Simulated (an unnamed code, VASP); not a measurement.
# TiTeSe in two plane-wave programs

Aim: how closely do two programs agree when they are given the same cell, functional and k mesh? The cell is taken from a series of runs on this material, whose earlier steps may have relaxed, scaled, displaced or heated it; both programs get it as it stands.

Method: plane waves, with VASP 6.6.1 beside it; PBEsol, in the unnamed code.

## Step 1: The starting structure

The cell holds 3 atoms: 1 Ti, 1 Se and 1 Te. Its edges and angles: a = 3.570 Å, b = 3.597 Å, c = 30.000 Å, α = 90.0°, β = 90.0°, γ = 119.8°. Vacuum lies along c.

Structure file:

```xyz
3
Lattice="3.5700 0.0000 0.0000 -1.7850 3.1227 0.0000 0.0000 0.0000 30.0000" Properties=species:S:1:pos:R:3
Ti    0.0000    0.0008   10.1098
Se    0.0000    2.0762   11.5268
Te    1.7850    1.0457    8.2634
```

## Step 2: VASP: zone-centre phonons, PBEsol

Second derivatives magnify differences that forces hide, and they need a tight electronic threshold.

Lines of VASP's logs that name or quote its potential files are left out.

The input, INCAR:

```
SYSTEM = TiTeSe
PREC = Accurate
ENCUT = 500
EDIFF = 1E-08
NELM = 120
ISMEAR = 1
SIGMA = 0.2
LREAL = .FALSE.
ALGO = Normal
GGA = PS
NBANDS = 18
LASPH = .TRUE.
LORBIT = 11
LWAVE = .FALSE.
LCHARG = .FALSE.
ISIF = 2
IBRION = 8
GGA_COMPAT = .FALSE.
NELMDL = -8
KPAR = 2
```

The input, POSCAR:

```
TiTeSe
1.0
    3.5700281122      0.0000000000      0.0000000000
   -1.7850140561      3.1226523878      0.0000000000
    0.0000000000      0.0000000000     30.0000000000
Ti Se Te
1 1 1
Direct
    0.0001352736      0.0002705473      0.3369929157
    0.3324343064      0.6648686128      0.3842265166
    0.6674304200      0.3348608400      0.2754472343
```

The input, KPOINTS:

```
Automatic mesh
0
Gamma
15 15 1
0 0 0
```

Potentials, in the order of the species: Ti_sv, Se and Te (PBE family, release 64).

The run is started by

```sh
> mpirun -np 2 vasp_std
```

Numbers of over 12 decimals in the logs are rounded to 6 here.

Output:

```text
[banner, memory and clock lines left out]
running    2 mpi-ranks, on    1 nodes
 distrk:  each k-point on    1 cores,    2 groups
 distr:  one band on    1 cores,    1 groups

 POSCAR found type information on POSCAR TiSeTe
 POSCAR found :  3 types and       3 ions
|                                                                             |
|               ----> ADVICE to this user running VASP <----                  |
|                                                                             |
|     You enforced a specific xc type in the INCAR file but a different       |
|     [... a line on the potential file left out ...]
|     I HOPE YOU KNOW WHAT YOU ARE DOING!                                     |
|                                                                             |

 LDA part: xc-table for (Slater+PW92), standard interpolation
 POSCAR, INCAR and KPOINTS ok, starting setup
 FFT: planning ... GRIDC
 FFT: planning ... GRID_SOFT
 FFT: planning ... GRID
 WAVECAR not read
 entering main loop
       N       E                     dE             d eps       ncg     rms          rms(c)
DAV:   1     0.159546134783E+03    0.15955E+03   -0.10154E+04  2824   0.956E+02
DAV:   2     0.149329536974E+01   -0.15805E+03   -0.15484E+03  3072   0.231E+02
DAV:   3    -0.198140260046E+02   -0.21307E+02   -0.21152E+02  4144   0.774E+01
DAV:   4    -0.208997872564E+02   -0.10858E+01   -0.10816E+01  3234   0.174E+01
DAV:   5    -0.209993626999E+02   -0.99575E-01   -0.99539E-01  3634   0.415E+00
DAV:   6    -0.210002372301E+02   -0.87453E-03   -0.87448E-03  3202   0.503E-01
DAV:   7    -0.210002676475E+02   -0.30417E-04   -0.30417E-04  3622   0.806E-02
DAV:   8    -0.210002678753E+02   -0.22783E-06   -0.22776E-06  3222   0.815E-03    0.128E+01
DAV:   9    -0.201726361696E+02    0.82763E+00   -0.34042E+01  2848   0.415E+01    0.121E+01
DAV:  10    -0.189232690878E+02    0.12494E+01   -0.29162E+01  3170   0.354E+01    0.589E+00
DAV:  11    -0.184600739711E+02    0.46320E+00   -0.17433E+00  2610   0.100E+01    0.197E+00
DAV:  12    -0.184460254638E+02    0.14049E-01   -0.55396E-01  3366   0.493E+00    0.144E+00
DAV:  13    -0.184275973664E+02    0.18428E-01   -0.16691E-01  2860   0.324E+00    0.557E-01
DAV:  14    -0.184264721638E+02    0.11252E-02   -0.17429E-02  2546   0.112E+00    0.274E-01
[...]
DAV:  26    -0.184265320941E+02   -0.91122E-05   -0.50016E-07  2674   0.414E-03    0.936E-04
DAV:  27    -0.184265340294E+02   -0.19353E-05   -0.30758E-08  2780   0.109E-03    0.625E-04
DAV:  28    -0.184265354974E+02   -0.14680E-05   -0.19617E-08  2356   0.606E-04    0.366E-04
DAV:  29    -0.184265364785E+02   -0.98111E-06   -0.23949E-08  2542   0.825E-04    0.189E-04
DAV:  30    -0.184265367222E+02   -0.24369E-06   -0.19541E-09  2230   0.240E-04    0.196E-04
DAV:  31    -0.184265367841E+02   -0.61873E-07    0.21518E-10  1854   0.103E-04    0.650E-05
DAV:  32    -0.184265368160E+02   -0.31897E-07    0.26383E-10  1796   0.106E-04    0.291E-05
DAV:  33    -0.184265368237E+02   -0.77521E-08    0.59350E-10  1454   0.426E-05
   1 F= -.18426537E+02 E0= -.18426780E+02  d E =0.729941E-03
 Linear response reoptimize wavefunctions to high precision
DAV:   1    -0.184265368267E+02   -0.29336E-08    0.61067E-10  1834   0.243E-05
DAV:   2    -0.184265368267E+02   -0.36380E-11    0.62712E-10  1456   0.103E-05
 Linear response DOF=           9
 Linear response progress:
  Degree of freedom:   1/  9
       N       E                     dE             d eps       ncg     rms          rms(c)
RMM:   1    -0.724742316257E+00   -0.72474E+00    0.12474E+01  4072   0.135E+02
RMM:   2    -0.684600819736E+00    0.40141E-01   -0.42779E-01  7131   0.524E+00    0.212E-01
RMM:   3    -0.682116840718E+00    0.24840E-02   -0.24511E-02  8054   0.113E+00    0.107E-01
RMM:   4    -0.682285012815E+00   -0.16817E-03   -0.15742E-02  9972   0.532E-01    0.338E-02
[...]
RMM:   9    -0.775530763571E-01   -0.14190E-05    0.41263E-07 10856   0.236E-03    0.282E-04
RMM:  10    -0.775537260067E-01   -0.64965E-06    0.10718E-07 10844   0.109E-03    0.113E-04
RMM:  11    -0.775539029083E-01   -0.17690E-06    0.18964E-07 10970   0.575E-04    0.368E-05
RMM:  12    -0.775538314776E-01    0.71431E-07    0.37188E-08 10938   0.302E-04    0.167E-05
RMM:  13    -0.775538081677E-01    0.23310E-07   -0.13499E-08 10950   0.170E-04    0.845E-06
RMM:  14    -0.775538065680E-01    0.15996E-08   -0.36504E-08 11025   0.950E-05    0.731E-06
 first order change of Fermi-energy  -0.74210E-03
 force on displaced ion       2 direction 1 :  -4.752   0.009   0.001
 Linear response progress:
  Degree of freedom:   5/  9
       N       E                     dE             d eps       ncg     rms          rms(c)
RMM:   1    -0.824804999416E-01   -0.82480E-01    0.38980E-03  5601   0.153E+00
RMM:   2    -0.771035595366E-01    0.53769E-02   -0.53338E-03  4549   0.388E-01    0.816E-02
RMM:   3    -0.774279390084E-01   -0.32438E-03   -0.12352E-03  5330   0.144E-01    0.470E-02
RMM:   4    -0.778480027818E-01   -0.42006E-03   -0.33895E-04  5246   0.833E-02    0.112E-02
RMM:   5    -0.778533370740E-01   -0.53343E-05   -0.94797E-05  5384   0.426E-02    0.108E-02
RMM:   6    -0.778445938611E-01    0.87432E-05   -0.18696E-05  5470   0.208E-02    0.336E-03
[...]
RMM:  10    -0.120918538096E+00   -0.26492E-06    0.29402E-07  5373   0.264E-03    0.592E-04
RMM:  11    -0.120918642119E+00   -0.10402E-06    0.10456E-06  5899   0.135E-03    0.170E-04
RMM:  12    -0.120918303958E+00    0.33816E-06   -0.24899E-07  5532   0.744E-04    0.135E-04
RMM:  13    -0.120918201385E+00    0.10257E-06    0.15891E-07  5873   0.396E-04    0.529E-05
RMM:  14    -0.120918175015E+00    0.26371E-07    0.31806E-08  5914   0.208E-04    0.400E-05
RMM:  15    -0.120918125755E+00    0.49260E-07    0.70512E-08  5356   0.163E-04    0.255E-05
RMM:  16    -0.120918170787E+00   -0.45032E-07    0.13551E-07  5755   0.911E-05    0.239E-05
RMM:  17    -0.120918183413E+00   -0.12626E-07    0.88843E-08  5936   0.511E-05    0.121E-05
RMM:  18    -0.120918207036E+00   -0.23623E-07    0.31666E-08  5745   0.336E-05    0.341E-06
RMM:  19    -0.120918223836E+00   -0.16801E-07    0.24583E-08  5534   0.232E-05    0.575E-06
RMM:  20    -0.120918232145E+00   -0.83086E-08    0.10097E-08  5834   0.126E-05    0.207E-06
 first order change of Fermi-energy  -0.70894E+00
 force on displaced ion       2 direction 3 :  -0.000   0.113  -8.016
 Linear response progress:
  Degree of freedom:   7/  9
       N       E                     dE             d eps       ncg     rms          rms(c)
RMM:   1    -0.404447253124E-01   -0.40445E-01   -0.41647E-03  9723   0.939E-01
RMM:   2    -0.385344194573E-01    0.19103E-02   -0.36277E-03  8394   0.303E-01    0.696E-02
RMM:   3    -0.386908504976E-01   -0.15643E-03   -0.77039E-04  9471   0.111E-01    0.394E-02
RMM:   4    -0.387447893600E-01   -0.53939E-04   -0.13382E-04 10129   0.434E-02    0.282E-02
RMM:   5    -0.388369637486E-01   -0.92174E-04   -0.32504E-05  8967   0.284E-02    0.326E-03
RMM:   6    -0.388318871321E-01    0.50766E-05   -0.10436E-05  9633   0.132E-02    0.276E-03
RMM:   7    -0.388297559887E-01    0.21311E-05   -0.22040E-06  9618   0.690E-03    0.151E-03
RMM:   8    -0.388276252181E-01    0.21308E-05   -0.90956E-07 10108   0.331E-03    0.468E-04
RMM:   9    -0.388273624962E-01    0.26272E-06   -0.13526E-06 10758   0.159E-03    0.181E-04
RMM:  10    -0.388273514623E-01    0.11034E-07    0.39166E-07 10918   0.722E-04    0.867E-05
RMM:  11    -0.388274345330E-01   -0.83071E-07   -0.28171E-07 10831   0.379E-04    0.349E-05
RMM:  12    -0.388274313158E-01    0.32172E-08    0.32737E-07 10894   0.205E-04    0.131E-05
RMM:  13    -0.388274562324E-01   -0.24917E-07   -0.10438E-07 11028   0.113E-04    0.607E-06
RMM:  14    -0.388274562769E-01   -0.44518E-10    0.98608E-08 10989   0.612E-05    0.155E-06
 first order change of Fermi-energy  -0.82374E-03
 force on displaced ion       3 direction 1 :  -2.676   0.001   0.001
 Linear response progress:
  Degree of freedom:   8/  9
       N       E                     dE             d eps       ncg     rms          rms(c)
RMM:   1    -0.407408940385E-01   -0.40741E-01   -0.35351E-03  5477   0.942E-01
RMM:   2    -0.388253608566E-01    0.19155E-02   -0.37015E-03  4722   0.301E-01    0.671E-02
RMM:   3    -0.389799519353E-01   -0.15459E-03   -0.72294E-04  5299   0.110E-01    0.389E-02
RMM:   4    -0.390342023917E-01   -0.54250E-04   -0.13219E-04  5667   0.441E-02    0.277E-02
RMM:   5    -0.391148646459E-01   -0.80662E-04   -0.32542E-05  4770   0.320E-02    0.129E-02
RMM:   6    -0.391229504405E-01   -0.80858E-05   -0.12740E-05  4881   0.241E-02    0.371E-03
RMM:   7    -0.391201844641E-01    0.27660E-05   -0.40539E-06  5712   0.995E-03    0.182E-03
RMM:   8    -0.391167641257E-01    0.34203E-05   -0.14319E-06  5935   0.386E-03    0.484E-04
RMM:   9    -0.391162079336E-01    0.55619E-06   -0.22552E-06  6126   0.168E-03    0.176E-04
RMM:  10    -0.391161910641E-01    0.16869E-07    0.46773E-07  6087   0.789E-04    0.106E-04
RMM:  11    -0.391162158977E-01   -0.24834E-07   -0.40870E-07  6158   0.423E-04    0.269E-05
RMM:  12    -0.391162042285E-01    0.11669E-07    0.40003E-07  6136   0.226E-04    0.163E-05
RMM:  13    -0.391162251960E-01   -0.20968E-07   -0.68005E-08  6244   0.123E-04    0.116E-05
RMM:  14    -0.391162339094E-01   -0.87134E-08    0.15803E-07  6221   0.679E-05    0.505E-06
RMM:  15    -0.391162414869E-01   -0.75776E-08   -0.11372E-08  6121   0.388E-05    0.197E-06
 first order change of Fermi-energy  -0.90561E-02
 force on displaced ion       3 direction 2 :  -0.000  -2.704   0.065
 Linear response progress:
  Degree of freedom:   9/  9
       N       E                     dE             d eps       ncg     rms          rms(c)
RMM:   1    -0.868435309998E-01   -0.86844E-01    0.25394E-02  5442   0.121E+00
RMM:   2    -0.846097136309E-01    0.22338E-02   -0.49423E-03  4832   0.348E-01    0.118E-01
RMM:   3    -0.847474837507E-01   -0.13777E-03   -0.96598E-04  4712   0.184E-01    0.974E-02
RMM:   4    -0.847486999850E-01   -0.12162E-05   -0.34943E-04  4789   0.135E-01    0.610E-02
RMM:   5    -0.847507893441E-01   -0.20894E-05   -0.11331E-04  4846   0.703E-02    0.480E-02
RMM:   6    -0.848033493177E-01   -0.52560E-04   -0.54066E-05  4803   0.558E-02    0.109E-02
RMM:   7    -0.848018116662E-01    0.15377E-05   -0.22509E-05  5588   0.267E-02    0.629E-03
RMM:   8    -0.848023837282E-01   -0.57206E-06   -0.71353E-06  5876   0.133E-02    0.237E-03
RMM:   9    -0.848026951210E-01   -0.31139E-06   -0.61324E-06  5981   0.578E-03    0.271E-03
RMM:  10    -0.848022609059E-01    0.43422E-06   -0.18636E-06  6050   0.294E-03    0.404E-03
RMM:  11    -0.848038384919E-01   -0.15776E-05   -0.16582E-06  5220   0.256E-03    0.154E-03
RMM:  12    -0.848049785317E-01   -0.11400E-05   -0.10800E-06  5261   0.165E-03    0.286E-04
RMM:  13    -0.848056212452E-01   -0.64271E-06   -0.56661E-07  5680   0.684E-04    0.249E-04
RMM:  14    -0.848064666842E-01   -0.84544E-06   -0.33655E-07  5283   0.506E-04    0.341E-04
RMM:  15    -0.848065427210E-01   -0.76037E-07   -0.60690E-07  5431   0.300E-04    0.107E-04
RMM:  16    -0.848067077679E-01   -0.16505E-06   -0.19657E-07  5445   0.182E-04    0.741E-05
RMM:  17    -0.848068582021E-01   -0.15043E-06   -0.22641E-07  5330   0.142E-04    0.164E-05
RMM:  18    -0.848069276515E-01   -0.69449E-07   -0.17263E-07  5542   0.746E-05    0.217E-05
RMM:  19    -0.848069468825E-01   -0.19231E-07   -0.12122E-07  5682   0.443E-05    0.104E-05
RMM:  20    -0.848069326809E-01    0.14202E-07   -0.42196E-08  5579   0.297E-05    0.499E-06
RMM:  21    -0.848069311354E-01    0.15455E-08   -0.45744E-08  5684   0.174E-05    0.305E-06
 first order change of Fermi-energy  -0.77205E+00
 force on displaced ion       3 direction 3 :   0.000   0.054  -8.204
 Linear response finished
```

OUTCAR, selected parts (step 2):

```text
ion  position               nearest neighbor table
   1  0.000  0.000  0.337-   2 2.51   2 2.51   2 2.51   3 2.77   3 2.77   3 2.78
   2  0.332  0.665  0.384-   1 2.51   1 2.51   1 2.51
   3  0.667  0.335  0.275-   1 2.77   1 2.77   1 2.78

  LATTYP: Found a base centered orthorhombic cell.
 ALAT       =     3.5700281122
 B/A-ratio  =     1.7493713157
 C/A-ratio  =     8.4032951722

 Subroutine GETGRP returns: Found  2 space group operations
 (whereof  2 operations were pure point group operations)

The static configuration has the point symmetry C_1h.

 Found     64 irreducible k-points:

   k-points           NKPTS =     64   k-points in BZ     NKDIM =     64   number of bands    NBANDS=     18

   dimension x,y,z NGX =    28 NGY =   28 NGZ =  224
   dimension x,y,z NGXF=    56 NGYF=   56 NGZF=  448

   ENCUT  =  500.0 eV  36.75 Ry    6.06 a.u.   6.51  6.56 54.70*2*pi/ulx,y,z

   NELECT =      24.0000    total number of electrons

 k-points in reciprocal lattice and weights: Automatic mesh
   0.00000000  0.00000000  0.00000000       0.004
   0.06666667 -0.00000000  0.00000000       0.018
   0.13333333 -0.00000000  0.00000000       0.018
   0.20000000  0.00000000  0.00000000       0.018
   0.26666667 -0.00000000  0.00000000       0.018
   0.33333333  0.00000000  0.00000000       0.018
   0.40000000 -0.00000000  0.00000000       0.018
   0.46666667  0.00000000  0.00000000       0.018
   0.00000000  0.06666667  0.00000000       0.009
[...]
0.00000000  0.46666667  0.00000000       0.009
   0.06666667  0.46666667  0.00000000       0.009

 average (electrostatic) potential at core
       1 -83.9061       2 -60.5812       3 -96.4912

  Total       -0.0473591     -0.3184025      0.0665513      0.0000000     -0.0001848      0.0000000
  in kB       -0.2268805     -1.5253537      0.3188239      0.0000000     -0.0008853      0.0000000
  external PRESSURE =      -0.4778034 kB  Pullay stress =       0.0000000 kB

  energy-cutoff  :      500.00
  volume of cell :      334.44
      direct lattice vectors                 reciprocal lattice vectors
     3.570028112  0.000000000  0.000000000     0.280109839  0.160120288  0.000000000
    -1.785014056  3.122652388  0.000000000     0.000000000  0.320240576  0.000000000
     0.000000000  0.000000000 30.000000000     0.000000000  0.000000000  0.033333333

 POSITION                                       TOTAL-FORCE (eV/Angst)
 -----------------------------------------------------------------------------------
     -0.00000      0.00084     10.10979         0.000000      0.000743     -0.001065
      0.00000      2.07615     11.52680        -0.000000     -0.000366      0.024708
      1.78501      1.04565      8.26342        -0.000000     -0.000377     -0.023643
 -----------------------------------------------------------------------------------
    total drift:                                0.000000     -0.000136      0.000102

 Eigenvectors and eigenvalues of the dynamical matrix
 ----------------------------------------------------

   1 f  =    9.426040 THz    59.225558 2PiTHz  314.418862 cm-1    38.982953 meV
             X         Y         Z           dx          dy          dz
     -0.000000  0.000845 10.109787     0.000000   -0.018976    0.893035
      0.000000  2.076154 11.526795     0.000000    0.010512   -0.369861
      1.785014  1.045654  8.263417    -0.000000    0.003303   -0.255362

   2 f  =    6.086277 THz    38.241208 2PiTHz  203.016358 cm-1    25.170809 meV
             X         Y         Z           dx          dy          dz
     -0.000000  0.000845 10.109787    -0.000000    0.835096    0.020810
      0.000000  2.076154 11.526795     0.000000   -0.542977    0.000326
      1.785014  1.045654  8.263417    -0.000000   -0.084752   -0.013198

   3 f  =    6.005895 THz    37.736152 2PiTHz  200.335095 cm-1    24.838375 meV
             X         Y         Z           dx          dy          dz
     -0.000000  0.000845 10.109787    -0.832437   -0.000000   -0.000000
      0.000000  2.076154 11.526795     0.548375    0.000000    0.000000
      1.785014  1.045654  8.263417     0.079583   -0.000000   -0.000000

   4 f  =    4.785720 THz    30.069563 2PiTHz  159.634421 cm-1    19.792137 meV
             X         Y         Z           dx          dy          dz
     -0.000000  0.000845 10.109787    -0.000000   -0.013438    0.119452
      0.000000  2.076154 11.526795    -0.000000   -0.001109    0.743392
      1.785014  1.045654  8.263417     0.000000    0.009337   -0.657898

   5 f  =    3.160713 THz    19.859346 2PiTHz  105.430041 cm-1    13.071653 meV
             X         Y         Z           dx          dy          dz
     -0.000000  0.000845 10.109787     0.000000    0.337132    0.003161
      0.000000  2.076154 11.526795     0.000000    0.628266    0.007803
      1.785014  1.045654  8.263417    -0.000000   -0.701057   -0.008504

   6 f  =    3.151561 THz    19.801840 2PiTHz  105.124748 cm-1    13.033802 meV
             X         Y         Z           dx          dy          dz
     -0.000000  0.000845 10.109787    -0.343679    0.000000    0.000000
      0.000000  2.076154 11.526795    -0.623606    0.000000    0.000000
      1.785014  1.045654  8.263417     0.702139   -0.000000   -0.000000

   7 f/i=    0.001812 THz     0.011387 2PiTHz    0.060454 cm-1     0.007495 meV
             X         Y         Z           dx          dy          dz
     -0.000000  0.000845 10.109787    -0.000000    0.434006   -0.007081
      0.000000  2.076154 11.526795    -0.000000    0.557010   -0.009264
      1.785014  1.045654  8.263417    -0.000000    0.707891   -0.011510

   8 f/i=    0.005004 THz     0.031441 2PiTHz    0.166916 cm-1     0.020695 meV
             X         Y         Z           dx          dy          dz
     -0.000000  0.000845 10.109787     0.434664    0.000000    0.000000
      0.000000  2.076154 11.526795     0.557136    0.000000    0.000000
      1.785014  1.045654  8.263417     0.707578    0.000000    0.000000

   9 f/i=    0.005046 THz     0.031702 2PiTHz    0.168302 cm-1     0.020867 meV
             X         Y         Z           dx          dy          dz
     -0.000000  0.000845 10.109787     0.000000   -0.007340   -0.433274
      0.000000  2.076154 11.526795     0.000000   -0.009238   -0.557157
      1.785014  1.045654  8.263417     0.000000   -0.011372   -0.708224

 ELASTIC MODULI CONTR FROM IONIC RELAXATION (kBar)
 Direction    XX          YY          ZZ          XY          YZ          ZX
 --------------------------------------------------------------------------------
 XX         -84.7064    -55.9456   -125.3562      0.0000     40.3896     -0.0000
 YY         -55.9456    -82.1933   -122.6382     -0.0000    -38.1641      0.0000
 ZZ        -125.3562   -122.6382   -239.5106      0.0000      2.0089     -0.0000
 XY           0.0000     -0.0000      0.0000    -17.2917     -0.0000     40.2295
 YZ          40.3896    -38.1641      2.0089     -0.0000   -122.6725      0.0000
 ZX          -0.0000      0.0000     -0.0000     40.2295      0.0000    -99.3431
 --------------------------------------------------------------------------------
```

(Part 1 of 2 ends here.)

[Lines on the potential files, build, host, timing and source positions are cut from VASP's logs without a mark.]

[Logs are printed without paths, hosts, clocks, repeated set-up lines and the standing remarks that a program may print on its own settings, such as how far it seeks lower states.]

[Hosts, paths, dates, database ids (printed as entryN), source tags and the programs' standing remarks are cut or masked in the printed files.]

[VASP runs that did not converge can be left out without a line of their own.]
